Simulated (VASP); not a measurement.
Computed with PBE GGA, VASP's PBE PAW potentials (set 64) (plane waves; VASP).

VASP ran on this input.

File KPOINTS:
```
kpoints
0
Gamma
 14 14 14
0 0 0
```

INCAR:
```
# general
SYSTEM =Pt
PREC   =Accurate
ENCUT  =400   # plane-wave cut-off (eV)
LREAL  =.False.
LASPH  =.True.

# electronic loop
EDIFF  =1E-8   # SCF stop (eV)
NELM   =100
ALGO   =Normal   # blocked Davidson
LMAXMIX=6   # l cut-off of mixed one-centre charges

# smearing
ISMEAR =1   # Methfessel-Paxton
SIGMA  =0.1

# functional
GGA    =PE

# ions
IBRION =1
NSW    =30
ISIF   =2   # forces and stress, cell fixed
EDIFFG =-0.001   # ionic stop

# output
LWAVE  =.False.
LCHARG =.False.
```

File POSCAR:
```
Pt
1
    0.0000000000     1.9961142372     1.9961142372
    1.9961142372     0.0000000000     1.9961142372
    1.9961142372     1.9961142372     0.0000000000
Pt
1
Direct
  0.0000000000   0.0000000000   0.0000000000
```

POTCAR, in this order: Pt (PBE.64 set). Program: vasp_std.

Output of the run:

File OUTCAR:
```
 ion  position               nearest neighbor table
   1  0.000  0.000  0.000-
  LATTYP: Found a face centered cubic cell.
 ALAT       =     3.9922284744
 Subroutine PRICEL returns:
 Original cell was already a primitive cell.
 Subroutine GETGRP returns: Found 48 space group operations
The static configuration has the point symmetry O_h .
The dynamic configuration has the point symmetry O_h .
 Subroutine INISYM returns: Found 48 space group operations
 Subroutine IBZKPT returns following result:
 Found    104 irreducible k-points:

 Following reciprocal coordinates:
            Coordinates               Weight
  0.000000  0.000000  0.000000      1.000000
  0.071429  0.000000  0.000000      8.000000
  0.142857  0.000000  0.000000      8.000000
  0.214286  0.000000  0.000000      8.000000
  0.285714  0.000000  0.000000      8.000000
  0.357143  0.000000  0.000000      8.000000
  0.428571  0.000000  0.000000      8.000000
  0.500000  0.000000  0.000000      4.000000
  0.071429  0.071429  0.000000      6.000000
  0.142857  0.071429  0.000000     24.000000
  0.214286  0.071429  0.000000     24.000000
  0.285714  0.071429  0.000000     24.000000
  0.357143  0.071429  0.000000     24.000000
  0.428571  0.071429  0.000000     24.000000
  0.500000  0.071429  0.000000     24.000000
 -0.428571  0.071429  0.000000     24.000000
 -0.357143  0.071429  0.000000     24.000000
 -0.285714  0.071429  0.000000     24.000000
 -0.214286  0.071429  0.000000     24.000000
 -0.142857  0.071429  0.000000     24.000000
 -0.071429  0.071429  0.000000     12.000000
  0.142857  0.142857  0.000000      6.000000
  0.214286  0.142857  0.000000     24.000000
  0.285714  0.142857  0.000000     24.000000
  0.357143  0.142857  0.000000     24.000000
  0.428571  0.142857  0.000000     24.000000
  0.500000  0.142857  0.000000     24.000000
 -0.428571  0.142857  0.000000     24.000000
 -0.357143  0.142857  0.000000     24.000000
 -0.285714  0.142857  0.000000     24.000000
 -0.214286  0.142857  0.000000     24.000000
 -0.142857  0.142857  0.000000     12.000000
  0.214286  0.214286  0.000000      6.000000
  0.285714  0.214286  0.000000     24.000000
  0.357143  0.214286  0.000000     24.000000
  0.428571  0.214286  0.000000     24.000000
  0.500000  0.214286  0.000000     24.000000
 -0.428571  0.214286  0.000000     24.000000
 -0.357143  0.214286  0.000000     24.000000
 -0.285714  0.214286  0.000000     24.000000
   k-points           NKPTS =    104   k-points in BZ     NKDIM =    104   number of bands    NBANDS=      9
   number of dos      NEDOS =    301   number of ions     NIONS =      1
   total plane-waves  NPLWV =   5832
   dimension x,y,z NGX =    18 NGY =   18 NGZ =   18
   dimension x,y,z NGXF=    36 NGYF=   36 NGZF=   36
   ions per type =               1
   PREC   = accura    normal or accurate (medium, high low for compatibility)
   ISTART =      0    job   : 0-new  1-cont  2-samecut
   ICHARG =      2    charge: 1-file 2-atom 10-const
   ISPIN  =      1    spin polarized calculation?
   LNONCOLLINEAR =      F non collinear calculations
   LSORBIT =      F    spin-orbit coupling
   INIWAV =      1    electr: 0-lowe 1-rand  2-diag
   ENCUT  =  400.0 eV  29.40 Ry    5.42 a.u.   4.60  4.60  4.60*2*pi/ulx,y,z
   NELM   =    100;   NELMIN=  2; NELMDL= -5     # of ELM steps
   EDIFF  = 0.1E-07   stopping-criterion for ELM
   LREAL  =      F    real-space projection
   NLSPLINE    = F    spline interpolate recip. space projectors
   LMAXMIX     =    6 max onsite mixed and CHGCAR
   VOSKOWN=      0    Vosko Wilk Nusair interpolation
...
```

File OSZICAR:
```
       N       E                     dE             d eps       ncg     rms          rms(c)
DAV:   1     0.261773140106E+02    0.26177E+02   -0.46649E+03  2160   0.812E+02
DAV:   2    -0.615992248700E+01   -0.32337E+02   -0.30615E+02  1958   0.157E+02
DAV:   3    -0.648156962568E+01   -0.32165E+00   -0.31932E+00  2242   0.153E+01
DAV:   4    -0.648247505197E+01   -0.90543E-03   -0.90541E-03  2137   0.861E-01
DAV:   5    -0.648248092763E+01   -0.58757E-05   -0.58766E-05  2187   0.644E-02    0.110E+01
DAV:   6    -0.613725846803E+01    0.34522E+00   -0.98308E-01  1917   0.884E+00    0.582E+00
DAV:   7    -0.610367142009E+01    0.33587E-01   -0.13745E-01  2008   0.322E+00    0.243E+00
DAV:   8    -0.610060771338E+01    0.30637E-02   -0.36940E-03  2004   0.576E-01    0.448E-01
DAV:   9    -0.610048797441E+01    0.11974E-03   -0.49008E-05  1985   0.730E-02    0.195E-02
DAV:  10    -0.610049260544E+01   -0.46310E-05   -0.20627E-06  2232   0.144E-02    0.341E-03
DAV:  11    -0.610049264192E+01   -0.36479E-07   -0.47348E-08  2153   0.204E-03    0.120E-03
DAV:  12    -0.610049260642E+01    0.35500E-07   -0.27661E-09  1129   0.493E-04    0.226E-05
DAV:  13    -0.610049261209E+01   -0.56647E-08   -0.59865E-11  1013   0.814E-05
   1 F= -.61004926E+01 E0= -.61006188E+01  d E =-.610049E+01
```

### OUTCAR
```
------------------------ aborting loop because EDIFF is reached ----------------------------------------
  FORCE on cell =-STRESS in cart. coord.  units (eV):
  Direction    XX          YY          ZZ          XY          YZ          ZX
  --------------------------------------------------------------------------------------
  Total       -0.4621269     -0.4621269     -0.4621269      0.0000000     -0.0000000     -0.0000000
  in kB      -46.5463512    -46.5463512    -46.5463512      0.0000000     -0.0000000     -0.0000000
  external PRESSURE =     -46.5463512 kB  Pullay stress =       0.0000000 kB
  volume of cell :       15.91
      direct lattice vectors                 reciprocal lattice vectors
     0.000000000  1.996114237  1.996114237    -0.250486666  0.250486666  0.250486666
     1.996114237  0.000000000  1.996114237     0.250486666 -0.250486666  0.250486666
     1.996114237  1.996114237  0.000000000     0.250486666  0.250486666 -0.250486666
 POSITION                                       TOTAL-FORCE (eV/Angst)
 -----------------------------------------------------------------------------------
      0.00000      0.00000      0.00000         0.000000     -0.000000     -0.000000
 -----------------------------------------------------------------------------------
    total drift:                                0.000000     -0.000000      0.000000
  FREE ENERGIE OF THE ION-ELECTRON SYSTEM (eV)
  ---------------------------------------------------
  free  energy   TOTEN  =        -6.1004926121 eV

  energy  without entropy=       -6.1008711609  energy(sigma->0) =       -6.10061880

 reached required accuracy - stopping structural energy minimisation
```
(Selected blocks of OUTCAR.)

The compound is Pt in the fcc structure. This cell is one point of a volume scan, at 1.02 of the reference volume.
